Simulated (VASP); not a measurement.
# K4Li2B2O5 (a cell with a defect) in VASP: further runs

The runs below take K4Li2B2O5 (a cell with a defect) through single point, with PBE.

Program: VASP 6.6.1. These are calculated values, not measurements. Logs are shortened: lines on timing, memory, paths and dates and some standing lists are left out, and cuts for length are marked.

**1. Starting point**

The cell holds a defect, 13 atoms: a = 5.215 Å, b = 5.359 Å, c = 7.436 Å, α = 80.01°, β = 79.22°, γ = 68.63°.

The cell was built by a generator and needn't be a form met in nature.

**2. Single point, PBE**

File INCAR:

```
SYSTEM = K4Li2B2O5
ALGO = Normal
EDIFF = 1E-7
ENCUT = 520
GGA = PE
ISIF = 2
ISMEAR = -1
LASPH = .True.
LCHARG = .False.
LREAL = .False.
LWAVE = .False.
NBANDS = 51
NELM = 80
PREC = Accurate
SIGMA = 0.1
```

File KPOINTS:

```
k-points
0
Gamma
  3 3 2
  0 0 0
```

File POSCAR:

```
K4Li2B2O5
1.0
    4.3226850000      2.9174150000     -0.0296570000
    4.4106070000     -3.0440870000      0.0132900000
    1.6088180000      0.0275520000     -7.2598830000
O K B Li
5 4 2 2
Direct
    0.9320097028      0.5334656183      0.9125895206
    0.4203822841      0.1265889682      0.0733250233
    0.3842306061      0.5232411082      0.1953876870
    0.6357971447      0.0642784946      0.3482942391
    0.9412931095      0.3291821391      0.6487889544
   -0.0140430026      1.0040694959      0.0172098582
    0.4801656615      0.1212776138      0.6877578477
    0.8452200931      0.5171672271      0.3149047251
    0.1639642878      0.8524693271      0.5040985686
    0.4749443050      0.2281322824      0.2129019786
    0.7895797664      0.5158143356      0.7729333386
    0.6059079219      0.6892331816      0.0193056138
    0.3026305463      0.4814669513      0.9677116810
```

Potentials or basis: VASP PAW PBE potentials, release 64 (O, K_sv, B, Li_sv).

Started as:

```
cat potpaw_PBE.64/O/POTCAR potpaw_PBE.64/K_sv/POTCAR potpaw_PBE.64/B/POTCAR potpaw_PBE.64/Li_sv/POTCAR > POTCAR
mpirun -np 1 vasp_std > vasp.out
```

OUTCAR:

```text
SYSTEM = K4Li2B2O5
   EDIFF = 1E-7
   ENCUT = 520
   GGA = PE
   ISIF = 2
   ISMEAR = -1
   LASPH = .True.
   LREAL = .False.
   NELM = 80
   PREC = Accurate

 ion  position               nearest neighbor table
   1  0.932  0.533  0.913-  11 1.42  12 1.71  13 1.96   6 2.73   6 2.89
   2  0.420  0.127  0.073-  10 1.37  13 1.85  12 2.26   6 2.70   6 2.74   7 2.83
   3  0.384  0.523  0.195-  10 1.47  13 1.89  12 1.90   8 2.70   8 2.80
   4  0.636  0.064  0.348-  10 1.40   7 2.54   6 2.77   8 2.77
   5  0.941  0.329  0.649-  11 1.40   8 2.58   7 2.67   9 2.71
   6  0.986  0.004  0.017-   2 2.70  13 2.73   1 2.73  10 2.74   2 2.74   4 2.77   1 2.89  11 2.96
                            12 3.03  12 3.06   8 3.32   7 3.37   8 3.61   7 3.75   9 3.78
   7  0.480  0.121  0.688-   4 2.54   5 2.67   2 2.83  13 2.88  12 3.06   9 3.15   6 3.37   9 3.43
                             6 3.75   9 3.77
   8  0.845  0.517  0.315-   5 2.58  12 2.59   3 2.70   4 2.77   3 2.80  13 3.15   6 3.32   9 3.45
                             9 3.49   9 3.50   6 3.61
   9  0.164  0.852  0.504-   5 2.71   7 3.15   7 3.43   8 3.45   8 3.49   8 3.50   7 3.77   6 3.78

  10  0.475  0.228  0.213-   2 1.37   4 1.40   3 1.47  13 2.20   6 2.74
  11  0.790  0.516  0.773-   5 1.40   1 1.42  12 2.10   6 2.96
  12  0.606  0.689  0.019-   1 1.71   3 1.90  11 2.10   2 2.26  13 2.36   8 2.59   6 3.03   6 3.06
                             7 3.06
  13  0.303  0.481  0.968-   2 1.85   3 1.89   1 1.96  10 2.20  12 2.36   6 2.73   7 2.88   8 3.15

  Warning from LATTYP: Got some problem with cell dimensions!
  Tried to take original basis but could not verify dimensions!
  LATTYP: Found a triclinic cell.
 ALAT       =     5.2151505663
 B/A-ratio  =     1.1432661275
 C/A-ratio  =     1.4258567817
 COS(alpha) =     0.0075467039
 COS(beta)  =     0.1869538498
 COS(gamma) =     0.5471542996

  Lattice vectors:

 A1 = (  -4.3226850000,  -2.9174150000,   0.0296570000)
 A2 = (   0.0879220000,  -5.9615020000,   0.0429470000)
 A3 = (  -1.6088180000,  -0.0275520000,   7.2598830000)

Analysis of symmetry for initial positions (statically):
=====================================================================
 Subroutine PRICEL returns:
 Original cell was already a primitive cell.

 Routine SETGRP: Setting up the symmetry group for a
 triclinic supercell.

 Subroutine GETGRP returns: Found  1 space group operations
 (whereof  1 operations were pure point group operations)
 out of a pool of  2 trial point group operations.

The static configuration has the point symmetry C_1 .

Analysis of symmetry for dynamics (positions and initial velocities):
=====================================================================
 Subroutine PRICEL returns:
 Original cell was already a primitive cell.

 Routine SETGRP: Setting up the symmetry group for a
 triclinic supercell.

 Subroutine GETGRP returns: Found  1 space group operations
 (whereof  1 operations were pure point group operations)
 out of a pool of  2 trial point group operations.

The dynamic configuration has the point symmetry C_1 .

 Subroutine INISYM returns: Found  1 space group operations
 (whereof  1 operations are pure point group operations),
 and found     1 'primitive' translations

----------------------------------------------------------------------------------------

                                     Primitive cell

  volume of cell :     188.8591

  direct lattice vectors                    reciprocal lattice vectors
     4.322685000  2.917415000 -0.029657000     0.117014998  0.169660180  0.026574851
     4.410607000 -3.044087000  0.013290000     0.112143246 -0.165914545  0.024221712
     1.608818000  0.027552000 -7.259883000    -0.000272722 -0.000996795 -0.137807486

  length of vectors
     5.215150566  5.359113396  7.436057803     0.207805941  0.201718703  0.137811361

  position of ions in fractional coordinates (direct lattice)
     0.932009703  0.533465618  0.912589521
     0.420382284  0.126588968  0.073325023
     0.384230606  0.523241108  0.195387687
     0.635797145  0.064278495  0.348294239
     0.941293110  0.329182139  0.648788954
     0.985956997  0.004069496  0.017209858
     0.480165662  0.121277614  0.687757848
     0.845220093  0.517167227  0.314904725
     0.163964288  0.852469327  0.504098569
     0.474944305  0.228132282  0.212901979
     0.789579766  0.515814336  0.772933339
     0.605907922  0.689233182  0.019305614
     0.302630546  0.481466951  0.967711681

  ion indices of the primitive-cell ions
   primitive index   ion index
                 1           1
                 2           2
                 3           3
                 4           4
                 5           5
                 6           6
                 7           7
                 8           8
                 9           9
                10          10
                11          11
                12          12
                13          13

----------------------------------------------------------------------------------------

 KPOINTS: k-points

Automatic generation of k-mesh.
 Grid dimensions read from file:
 generate k-points for:    3    3    2

 Generating k-lattice:

  Cartesian coordinates                     Fractional coordinates (reciprocal lattice)
     0.039004999  0.056553393  0.008858284     0.333333333  0.000000000  0.000000000
     0.037381082 -0.055304848  0.008073904     0.000000000  0.333333333  0.000000000
    -0.000136361 -0.000498398 -0.068903743     0.000000000 -0.000000000  0.500000000

  Length of vectors
     0.069268647  0.067239568  0.068905680

  Shift w.r.t. Gamma in fractional coordinates (k-lattice)
     0.000000000  0.000000000  0.000000000

 Subroutine IBZKPT returns following result:
 ===========================================

 Found     10 irreducible k-points:

 Following reciprocal coordinates:
            Coordinates               Weight
  0.000000  0.000000  0.000000      1.000000
  0.333333  0.000000 -0.000000      2.000000
 -0.000000  0.333333 -0.000000      2.000000
  0.333333  0.333333 -0.000000      2.000000
 -0.333333  0.333333 -0.000000      2.000000
  0.000000  0.000000  0.500000      1.000000
  0.333333  0.000000  0.500000      2.000000
 -0.000000  0.333333  0.500000      2.000000
  0.333333  0.333333  0.500000      2.000000
 -0.333333  0.333333  0.500000      2.000000
   k-points           NKPTS =     10   k-points in BZ     NKDIM =     10   number of bands    NBANDS=     51
   number of dos      NEDOS =    301   number of ions     NIONS =     13
   total plane-waves  NPLWV =  89600
   dimension x,y,z NGX =    40 NGY =   40 NGZ =   56
   dimension x,y,z NGXF=    80 NGYF=   80 NGZF=  112
   ions per type =               5   4   2   2
   NGX,Y,Z   is equivalent  to a cutoff of  12.75, 12.41, 12.52 a.u.
   NGXF,Y,Z  is equivalent  to a cutoff of  25.50, 24.82, 25.04 a.u.
 SYSTEM =  K4Li2B2O5
   PREC   = accura    normal or accurate (medium, high low for compatibility)
   ISTART =      0    job   : 0-new  1-cont  2-samecut
   ICHARG =      2    charge: 1-file 2-atom 10-const
   ISPIN  =      1    spin polarized calculation?
   LNONCOLLINEAR =      F non collinear calculations
   LSORBIT =      F    spin-orbit coupling
   LASPH  =      T    aspherical Exc in radial PAW
   ENCUT  =  520.0 eV  38.22 Ry    6.18 a.u.   9.70  9.96 13.83*2*pi/ulx,y,z
   NELM   =     80;   NELMIN=  2; NELMDL= -5     # of ELM steps
   EDIFF  = 0.1E-06   stopping-criterion for ELM
   LREAL  =      F    real-space projection
   EDIFFG = 0.1E-05   stopping-criterion for IOM
   NSW    =      0    number of steps for IOM
   IBRION =     -1    ionic relax: 0-MD 1-quasi-New 2-CG
   NFREE  =      0    steps in history (QN), initial steepest desc. (CG)
   ISIF   =      2    stress and relaxation
   ISYM   =      2    0-nonsym 1-usesym 2-fastsym
   POTIM  = 0.5000    time-step for ionic-motion
   TEBEG  =    0.0;   TEEND  =   0.0 temperature during run
   PSTRESS=    0.0 pullay stress
   NELECT =      78.0000    total number of electrons
   NUPDOWN=      -1.0000    fix difference up-down
   EMIN   =  10.00;   EMAX   =-10.00  energy-range for DOS
   EFERMI =   0.00;   METHOD = LEGACY
   ISMEAR =    -1;   SIGMA  =   0.10  broadening in eV -4-tet -1-fermi 0-gaus
   EFERMI_NEDOS =   21; number of points for ismear=-14 and -15
   IALGO  =     38    algorithm
   IMIX   =      4    mixing-type and parameters
     AMIX     =   0.40;   BMIX     =  1.00
     AMIX_MAG =   1.60;   BMIX_MAG =  1.00
  volume/ion in A,a.u.               =      14.53        98.04
  Fermi-wavevector in a.u.,A,eV,Ry     =   1.219159  2.303877 20.223004  1.486349
  Thomas-Fermi vector in A             =   2.354421
   LORBIT       =      0    0 simple, 1 ext, 2 COOP (PROOUT), +10 PAW based schemes
   GGA     = PE    functional components
   LHFCALC =     F    Hartree Fock is set to
   AEXX    =    0.0000 exact exchange contribution
   IVDW    =     0    specifies the selected vdW correction
   LEPSILON=     F    determine dielectric tensor
   LRPA    =     F    only Hartree local field effects (RPA)
 non-spin polarized calculation
  energy-cutoff  :      520.00
  volume of cell :      188.86
 maximum number of plane-waves:      5104
   NGX = 19   NGY = 19   NGZ = 27

 number of electron      78.0000006 magnetization

 Free energy of the ion-electron system (eV)
  ---------------------------------------------------
  ext. energy  EPLUGINS =         0.00000000
  ---------------------------------------------------
  free energy    TOTEN  =       -68.03668878 eV

  energy without entropy =      -68.03668306  energy(sigma->0) =      -68.03668592

 E-fermi :   3.6570     XC(G=0):  -9.0647

 val. band max:        2.3905813270   @ k =  -0.3333   0.3333  -0.0000
 cond. band min:       4.8461940848   @ k =   0.0000   0.0000   0.5000
 fundamental gap:      2.4556127578
 Fermi energy:         3.6570204485

 k-point     1 :       0.0000    0.0000    0.0000
  band No.  band energies     occupation
      1     -42.8721      2.00000
      2     -42.6844      2.00000
      3     -28.8103      2.00000
      4     -28.2945      2.00000
      5     -28.1664      2.00000
      6     -27.8390      2.00000
[... 43 lines left out ...]
     50       8.4390      0.00000
     51       8.6084      0.00000

 k-point     2 :       0.3333    0.0000   -0.0000
  band No.  band energies     occupation
      1     -42.8716      2.00000
      2     -42.6850      2.00000
      3     -28.8062      2.00000
      4     -28.2927      2.00000
      5     -28.1672      2.00000
      6     -27.8414      2.00000
[... 43 lines left out ...]
     50       8.4039      0.00000
     51       8.5246      0.00000

 k-point     3 :      -0.0000    0.3333   -0.0000
  band No.  band energies     occupation
      1     -42.8720      2.00000
      2     -42.6845      2.00000
      3     -28.8074      2.00000
      4     -28.2883      2.00000
      5     -28.1737      2.00000
      6     -27.8396      2.00000
[... 43 lines left out ...]
     50       8.3084      0.00000
     51       8.7374      0.00000
[... 271 lines left out ...]
 k-point     9 :       0.3333    0.3333    0.5000
  band No.  band energies     occupation
      1     -42.8715      2.00000
      2     -42.6851      2.00000
      3     -28.8053      2.00000
      4     -28.2868      2.00000
      5     -28.1725      2.00000
      6     -27.8417      2.00000
[... 43 lines left out ...]
     50       8.2704      0.00000
     51       8.5124      0.00000

 k-point    10 :      -0.3333    0.3333    0.5000
  band No.  band energies     occupation
      1     -42.8715      2.00000
      2     -42.6851      2.00000
      3     -28.8043      2.00000
      4     -28.2867      2.00000
      5     -28.1735      2.00000
      6     -27.8419      2.00000
[... 43 lines left out ...]
     50       8.4487      0.00000
     51       8.5453      0.00000

------------------------ aborting loop because EDIFF is reached ----------------------------------------

  FORCE on cell =-STRESS in cart. coord.  units (eV):
  Direction    XX          YY          ZZ          XY          YZ          ZX
  --------------------------------------------------------------------------------------
  -------------------------------------------------------------------------------------
  Total        3.0419111      2.9595017      4.5922169      1.2677391      0.1820869     -0.3580787
  in kB       25.8059081     25.1067915     38.9578530     10.7548044      1.5447256     -3.0377435
  external PRESSURE =      29.9568509 kB  Pullay stress =       0.0000000 kB

 VOLUME and BASIS-vectors are now :
 -----------------------------------------------------------------------------
  energy-cutoff  :      520.00
  volume of cell :      188.86
      direct lattice vectors                 reciprocal lattice vectors
     4.322685000  2.917415000 -0.029657000     0.117014998  0.169660180  0.026574851
     4.410607000 -3.044087000  0.013290000     0.112143246 -0.165914545  0.024221712
     1.608818000  0.027552000 -7.259883000    -0.000272722 -0.000996795 -0.137807486

 POSITION                                       TOTAL-FORCE (eV/Angst)
 -----------------------------------------------------------------------------------
      7.84988      1.12029     -6.64584         0.784797      0.313569      0.549879
      2.49348      0.84310     -0.54312        -0.890811      0.800236      0.199930
      4.28306     -0.46645     -1.42293        -0.638046      0.594361     -0.529219
      3.59220      1.66881     -2.54658         0.025464     -0.599181      0.731536
      6.56459      1.76196     -4.73367        -0.012887     -0.671009     -0.432355
      4.30762      2.86453     -0.15413         0.335203      0.112709      0.171174
      3.71699      1.05061     -5.00567         0.651687     -0.326636     -0.033983
      6.44127      0.90023     -2.30437        -0.060667      0.072698     -0.412753
      5.27968     -2.10275     -3.65323        -0.194831      0.102003      0.193606
      3.40176      0.69702     -1.55670         1.218973     -0.000285     -0.768710
      6.93167      0.75464     -5.62797        -0.434649      1.262033      0.384631
      5.69014     -0.32987     -0.14897        -0.187075     -1.667763     -0.599934
      4.98861     -0.55607     -7.02805        -0.597158      0.007264      0.546198
 -----------------------------------------------------------------------------------
    total drift:                                0.000961     -0.000693     -0.000027

  FREE ENERGIE OF THE ION-ELECTRON SYSTEM (eV)
  ---------------------------------------------------
  free  energy   TOTEN  =       -68.0366887822 eV

  energy  without entropy=      -68.0366830568  energy(sigma->0) =      -68.03668592
```

Run time: 1.9 min. Hardware: 1 thread of Intel Xeon Platinum 8375C at 2.90GHz (Ice Lake), shared host; peak memory 0.33 GiB.

Results:

```yaml
Free_energy: -68.0367 eV
Largest_force: 1.782 eV/Å
Band_gap_on_the_k_mesh: 2.46 eV, indirect (least direct gap 2.66 eV)
```

Forces on the atoms (eV/Å):
```
O    0.785  0.314  0.550
O   -0.891  0.800  0.200
O   -0.638  0.594 -0.529
O    0.025 -0.599  0.732
O   -0.013 -0.671 -0.432
K    0.335  0.113  0.171
K    0.652 -0.327 -0.034
K   -0.061  0.073 -0.413
K   -0.195  0.102  0.194
B    1.219  0.000 -0.769
B   -0.435  1.262  0.385
Li  -0.187 -1.668 -0.600
Li  -0.597  0.007  0.546
```

Levels at points of the mesh, in eV from the valence-band top:
| k point | band 36 | band 37 | band 38 | band 39 | band 40 | band 41 | band 42 | band 43 |
| --- | --- | --- | --- | --- | --- | --- | --- | --- |
| (0.00, 0.00, 0.00) | -2.85 | -2.30 | -2.10 | -0.66 | 2.70 | 2.88 | 4.09 | 4.40 |
| (0.00, 0.00, 0.50) | -2.84 | -2.47 | -2.10 | -0.46 | 2.46 | 3.13 | 3.95 | 4.29 |

Caveat: the k mesh is coarse (spacing up to 0.44 Å⁻¹), so the values aren't converged; the cutoff is under 1.25 times the usual one of these potentials, so pressure, stress and relaxed cells hold a basis-set (Pulay) error. Expect the measured gap to be larger: semilocal functionals such as PBE lack the derivative discontinuity.

**3. Single point, PBE**

File INCAR:

```
ALGO = Normal ; EDIFF = 1E-6
ENCUT = 520 ; GGA = PE
ISIF = 2 ; ISMEAR = -1
LASPH = T ; LCHARG = F
LREAL = F ; LWAVE = F
NBANDS = 51 ; NELM = 60
PREC = Accurate ; SIGMA = 0.1
```

File KPOINTS:

```
k-points
0
Gamma
  3 3 2
```

File POSCAR:

```
K4Li2B2O5
1.0
    4.3226850000      2.9174150000     -0.0296570000
    4.4106070000     -3.0440870000      0.0132900000
    1.6088180000      0.0275520000     -7.2598830000
O K B Li
5 4 2 2
Direct
    0.9745607488      0.5223285218      0.8775884126
    0.4443619344      0.1126725420      0.0634018449
    0.3748443047      0.5326117755      0.1885955535
    0.5892445572      0.1035810960      0.3621863282
    0.9407832053      0.3294792006      0.6288587531
   -0.0320411235      1.0170613634      0.0419399306
    0.4758289863      0.0762575449      0.7049934279
    0.8555925671      0.5277269225      0.3125753104
    0.1755844862      0.8600767243      0.4983871104
    0.4605889256      0.2474649499      0.2138790836
    0.8069397827      0.4779478702      0.7695148137
    0.5422816068      0.7706791769      0.0236269483
    0.3402637132      0.4518428858      0.9092114558
```

Potentials or basis: VASP PAW PBE potentials, release 64 (O, K_sv, B, Li_sv).

Started as:

```
cat potpaw_PBE.64/O/POTCAR potpaw_PBE.64/K_sv/POTCAR potpaw_PBE.64/B/POTCAR potpaw_PBE.64/Li_sv/POTCAR > POTCAR
mpirun -np 1 vasp_std > vasp.out
```

It took 1.8 min on 1 thread of Intel Xeon Platinum 8375C at 2.90GHz (Ice Lake), shared host; peak memory 0.32 GiB.

Results (log left out):

- Free energy: -67.4997 eV
- Largest force: 1.681 eV/Å
- Band gap on the k mesh: 2.08 eV, indirect (least direct gap 2.33 eV)

Forces on the atoms (eV/Å):
```
O    0.471 -0.982 -0.740
O    0.673 -0.626 -1.408
O   -0.489  0.041  0.274
O   -0.299  0.486  0.461
O   -0.701  0.614  0.296
K    0.288  0.455  0.356
K    0.793 -0.326  0.635
K   -0.372 -0.221 -0.056
K   -0.456  0.151  0.065
B    0.323 -0.119  0.750
B    0.319 -0.450  0.040
Li  -0.751  1.217 -0.027
Li   0.201 -0.240 -0.646
```

Levels at points of the mesh, in eV from the valence-band top:
```
           k point  band 37  band 38  band 39  band 40  band 41  band 42
(0.00, 0.00, 0.00)    -2.52    -2.36    -0.73     2.19     2.99     3.29
(0.00, 0.00, 0.50)    -2.65    -2.36    -0.49     2.08     2.92     3.18
```

Caveat: the k mesh is coarse (spacing up to 0.44 Å⁻¹), so the values aren't converged; the cutoff is under 1.25 times the usual one of these potentials, so pressure, stress and relaxed cells hold a basis-set (Pulay) error.
